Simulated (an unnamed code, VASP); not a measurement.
# Ta (Ta(221) slab): VASP beside the unnamed code

Wanted: the spread between two codes on one cell, functional and k mesh. The cell is taken from a series of runs on this material, whose earlier steps may have relaxed, scaled, displaced or heated it; both programs get it as it stands.

Method: plane waves, with VASP 6.6.1 beside it; PBE, in the unnamed code.

## 1. The starting structure

The cell holds 24 atoms: 24 Ta. Its edges and angles: a = 7.424 Å, b = 7.424 Å, c = 27.727 Å, α = 90.0°, β = 90.0°, γ = 36.9°. It derives from Ta. Slab of Ta cut on (2 2 1), 12.7 A thick, 1 x 1 surface cells, both faces free; (so at first; earlier steps may have moved the atoms). Lattice constants are starting values near those of PBE. Vacuum lies along c.

## 2. The unnamed code: single point, PBE

The unnamed code runs on its default PAW (the set named soft_2) files.

With cell and atoms fixed, the geometry can't cause a difference; cores, projectors, grids and the points listed under the comparison can.

Contents of input.yaml:

```yaml
crystal:
  lattice:
    - [7.42375, 0.0, 0.0]
    - [5.939, 4.45425, 0.0]
    - [0.0, 0.0, 27.72667]
  atoms:
    - { symbol: Ta, position: [0.16205, 0.16205, 0.28195] }
    - { symbol: Ta, position: [0.55023, 0.55023, 0.29555] }
    - { symbol: Ta, position: [0.94793, 0.94793, 0.31221] }
    - { symbol: Ta, position: [0.33674, 0.33674, 0.33245] }
    - { symbol: Ta, position: [0.72226, 0.72226, 0.34659] }
    - { symbol: Ta, position: [0.11088, 0.11088, 0.37284] }
    - { symbol: Ta, position: [0.5002, 0.5002, 0.39161] }
    - { symbol: Ta, position: [0.88784, 0.88784, 0.40985] }
    - { symbol: Ta, position: [0.27748, 0.27748, 0.42943] }
    - { symbol: Ta, position: [0.66818, 0.66818, 0.45006] }
    - { symbol: Ta, position: [0.05498, 0.05498, 0.47054] }
    - { symbol: Ta, position: [0.44302, 0.44302, 0.48938] }
    - { symbol: Ta, position: [0.83476, 0.83476, 0.51062] }
    - { symbol: Ta, position: [0.22279, 0.22279, 0.52946] }
    - { symbol: Ta, position: [0.6096, 0.6096, 0.54994] }
    - { symbol: Ta, position: [0.0003, 0.0003, 0.57057] }
    - { symbol: Ta, position: [0.38994, 0.38994, 0.59015] }
    - { symbol: Ta, position: [0.77758, 0.77758, 0.60839] }
    - { symbol: Ta, position: [0.1669, 0.1669, 0.62716] }
    - { symbol: Ta, position: [0.55552, 0.55552, 0.65341] }
    - { symbol: Ta, position: [0.94104, 0.94104, 0.66755] }
    - { symbol: Ta, position: [0.32985, 0.32985, 0.68779] }
    - { symbol: Ta, position: [0.72755, 0.72755, 0.70445] }
    - { symbol: Ta, position: [0.11573, 0.11573, 0.71805] }
kpoints:
  mp_grid: { grid: [10, 10, 1] }
hamiltonian:
  xc: pbe
scf:
  occupations: { method: fermi_dirac, width: 0.1 }
output:
  forces: true
```

Started as:

```
> dft run input.yaml --threads 5 --pin off --max-ram 81920MiB --backend cuda --events-out ev --progress --plain --runs-dir out
```

Numbers of over 12 decimals in the logs are rounded to 6 here.

Log:

```text
Warning: the atoms were moved onto the symmetric positions of the space group found under crystal.symmetry.tolerance 1.0e-5 (fractional; no operation is sought that the atoms, as they stand in a round, miss by more than twice it, and no atom is moved by as much as it), and the run uses the moved positions. Before a round's move an operation carried an atom to 1.29e-4 Å from where it should land, the largest such dist [...]
Engine: dft, x86_64-unknown-linux-gnu
Pseudopotentials: kind: paw
Pseudopotential: Ta, paw, valence charge 13, recommended cutoff 420 eV (normal), Ta.paw
Functional definition: PBE
  parameter kappa = 0.804
  parameter beta = 0.066725
  exchange = pbe_x(kappa = kappa, mu = beta*pi^2/3)
  correlation = pbe_c(beta = beta)
device memory: the entry about to start is reckoned to put 13.6 GiB on a device that reports 78.6 GiB free
GPU FFT provider: cuFFT
GPU libraries: cuBLAS 13.8.2, cuFFT 12.4.0, cuSOLVER 12.3.4
Crystal: 24 atoms, lattice volume = 916.844 Å³
Basis set: ecut = 420 eV, 17929 PW (Γ), exchange–correlation on 100×100×384 points (8 copies of the dense FFT grid, shifted against one another)
Bands: 188, of which v1, the nominal top of the filled ones, is band 156 counted from 1 (155 counted from 0)
Symmetry: 4 space group operations
Space group: C2/m (ITA 12), of the structure as read, at distance tolerance 9.7e-5 Å
k-points: 31 of 100
Non-local potential: Ta, projectors of the file, l = 0: 3, l = 1: 2, l = 2: 2, l = 3: 1
PAW form: soft (Blöchl's): semilocal exchange-correlation on the pseudo side does not see the compensation charge
PAW one-centre angular grid: Ta, 590 points (default); XC on 64 Gauss nodes
Initial density: superposition of atomic densities (neutral atoms: chi_scale 0, normalization atom), corrected by the library's trained network
Initial wavefunctions: pseudopotential atomic-orbital guess
GPU buffer pool allocated for 480000 grid points (all kernels)
GPU transforms: local potential and band sums: pruned to the plane-wave sphere, on 50×50×192
Functional: x = pbe(κ = 0.804, μ = 0.219515), c = pbe(β = 0.066725)
SCF iter   1: F=—  HF=-238363.958411 eV  |F-HF|=—  |Δ(HF+E_count)|=         —  Δρ=8.17e-3  dr2=2.18e1  ethr=1.77e-3  ⟨swp⟩=10.6  Hψ=29435  notcnv=0
preconditioner: auto → LDOS  [metal: Δε(μ)=0.007 eV  Ē_g=3.757 eV  σ=0.100 eV  W_gap=0.02  n_scr=188 (ndim 8)  ℏωp=13.4 eV  f_vac=0.458  D(μ)=30.38/eV (n_scr^D=212)  β→1.0]
SCF iter   2: F=—  HF=-238363.561877 eV  |F-HF|=—  |Δ(HF+E_count)|=   3.97e-1  Δρ=2.14e-3  dr2=1.36e-1  ethr=1.77e-3  ⟨swp⟩=3.6  Hψ=7933  notcnv=0  defer=11
SCF iter   3: F=—  HF=-238363.566373 eV  |F-HF|=—  |Δ(HF+E_count)|=   4.50e-3  Δρ=6.76e-4  dr2=3.31e-2  ethr=4.35e-5  ⟨swp⟩=2.3  Hψ=9514  notcnv=0  defer=15
SCF iter   4: F=—  HF=-238363.566366 eV  |F-HF|=—  |Δ(HF+E_count)|=   6.92e-6  Δρ=1.45e-4  dr2=4.50e-4  ethr=1.06e-5  ⟨swp⟩=2.2  Hψ=7644  notcnv=0  defer=15
SCF iter   5: F=—  HF=-238363.563116 eV  |F-HF|=—  |Δ(HF+E_count)|=   3.25e-3  Δρ=5.96e-5  dr2=8.93e-5  ethr=1.44e-7  ⟨swp⟩=3.4  Hψ=11920  notcnv=0  defer=15
SCF iter   6: F=—  HF=-238363.564777 eV  |F-HF|=—  |Δ(HF+E_count)|=   1.66e-3  Δρ=2.23e-5  dr2=1.07e-5  ethr=2.86e-8  ⟨swp⟩=2.2  Hψ=9244  notcnv=0  defer=15
SCF iter   7: F=—  HF=-238363.564778 eV  |F-HF|=—  |Δ(HF+E_count)|=   1.56e-6  Δρ=6.41e-6  dr2=1.63e-6  ethr=3.43e-9  ⟨swp⟩=2.2  Hψ=9742  notcnv=0  defer=15
SCF iter   8: F=-238363.564778 eV  HF=-238363.564778 eV  |F-HF|=9.05e-8  |Δ(HF+E_count)|=   1.58e-7  Δρ=2.31e-6  dr2=8.50e-8  ethr=3.21e-11  ⟨swp⟩=4.0  Hψ=26406  notcnv=0
SCF 1 converged in 8 iterations: F = -238363.564778 eV  dr2 = 8.50e-8
  greatest PAW one-centre occupation: 1.000 electrons in one spin orbital (limit 2), on the Ta atom at site 22 (counted from 0), in its partial waves of l = 0
SCF converged after 8 iterations
Free energy (F): -238363.564778 eV
Harris-Foulkes:  -238363.564778 eV  (|F-HF|=9.05e-8)
Internal energy: -238362.516657 eV  (E = F + TS)
E sigma→0 (E₀):  -238363.040718 eV
Entropy (-TS):   -1.048121 eV (-43.672 meV/atom)
Fermi energy:    6.784520 eV
--- Per-component energies (eV) ---
  E_band       = -6211.795734
  E_kinetic    = 8760.738374
  E_local      = -356514.545550  (includes V_loc(G=0)·N_el)
  E_nonlocal   = 360.104130
  E_hartree    = 174383.294077
  E_xc         = -5227.607905
  E_vxc        = -4876.529796  (∫ρ·V_xc dr)
  E_paw        = -201517.506342  (= ΣΔE_a)
  E_vpaw       = -2708.118933  (= ΣTr[D̂ρ^β])
  E_aug_tail   = 0.003450  (compensation charges beyond the density's cutoff)
  E_ewald      = 141393.003109
  E_smearing   = -1.048121  (= −TS)
  E_closure    = 0.000000  (closes the sum)
  Σ components = -238363.564778   (vs F -238363.564778, Δ=0.00e0)
--- Forces (eV/Å), atoms counted from 1 ---
  atom   1  Ta    -0.00501605    -0.00167202     0.01299596
  atom   2  Ta    -0.00181141    -0.00060380     0.00418819
  atom   3  Ta     0.01652649     0.00550883     0.00991369
  atom   4  Ta     0.01231918     0.00410639     0.00168412
  atom   5  Ta    -0.01829615    -0.00609872    -0.00294751
  atom   6  Ta    -0.00520590    -0.00173530     0.00236475
  atom   7  Ta    -0.00275458    -0.00091819    -0.02731192
  atom   8  Ta     0.00855682     0.00285227    -0.01392714
  atom   9  Ta    -0.02345098    -0.00781699     0.01432377
  atom  10  Ta     0.01419380     0.00473127     0.01824644
  atom  11  Ta     0.01913908     0.00637969     0.00763046
  atom  12  Ta     0.00503237     0.00167746     0.00348477
  atom  13  Ta    -0.00503237    -0.00167746    -0.00348477
  atom  14  Ta    -0.01913908    -0.00637969    -0.00763046
  atom  15  Ta    -0.01419380    -0.00473127    -0.01824644
  atom  16  Ta     0.02345098     0.00781699    -0.01432377
  atom  17  Ta    -0.00855682    -0.00285227     0.01392714
  atom  18  Ta     0.00275458     0.00091819     0.02731192
  atom  19  Ta     0.00520590     0.00173530    -0.00236475
  atom  20  Ta     0.01829615     0.00609872     0.00294751
  atom  21  Ta    -0.01231918    -0.00410639    -0.00168412
  atom  22  Ta    -0.01652649    -0.00550883    -0.00991369
  atom  23  Ta     0.00181141     0.00060380    -0.00418819
  atom  24  Ta     0.00501605     0.00167202    -0.01299596
  max |Σ_I F_I| component: 4.34e-18 eV/Å
```

The job ended after 3.4 s (1 × NVIDIA H100 80GB HBM3 with 5 threads of AMD EPYC 7R13 (Zen 3), shared host; peak memory 1.2 GiB).

(Continued in part 2 of 2.)

[Lines on the potential files, build, host, timing and source positions are cut from VASP's logs without a mark.]

[Logs are printed without paths, hosts, clocks, repeated set-up lines and the standing remarks that a program may print on its own settings, such as how far it seeks lower states.]

[Hosts, paths, dates, database ids (printed as entryN), source tags and the programs' standing remarks are cut or masked in the printed files.]

[VASP runs that did not converge can be left out without a line of their own.]
